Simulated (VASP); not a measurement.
Input:

```xyz
3
Lattice="0.0000 3.4367 3.4367 3.4367 0.0000 3.4367 3.4367 3.4367 0.0000" Properties=species:S:1:pos:R:3 pbc="T T T"
Mg     1.7183     1.7183     1.7183
Mg     5.1550     5.1550     5.1550
Sn     0.0000     0.0000     0.0000
```

The numbers are results of PBEsol GGA, VASP's PBE PAW potentials (set 64) (plane waves; VASP), not measurements. Settings: 520 eV cut-off, 9×9×9 Γ-centred mesh, first-order Methfessel-Paxton smearing of 0.10 eV, potentials Mg Sn_d.

Task: Give the stress tensor in GPa (positive for a compressed cell).

Result: 
```
-2.28   0.00   0.00
 0.00  -2.28   0.00
 0.00   0.00  -2.28
```
The pressure is its mean diagonal, -2.28 GPa.

The compound is Mg2Sn in the antifluorite structure. This cell is one point of a volume scan, at 1.06 of the reference volume.
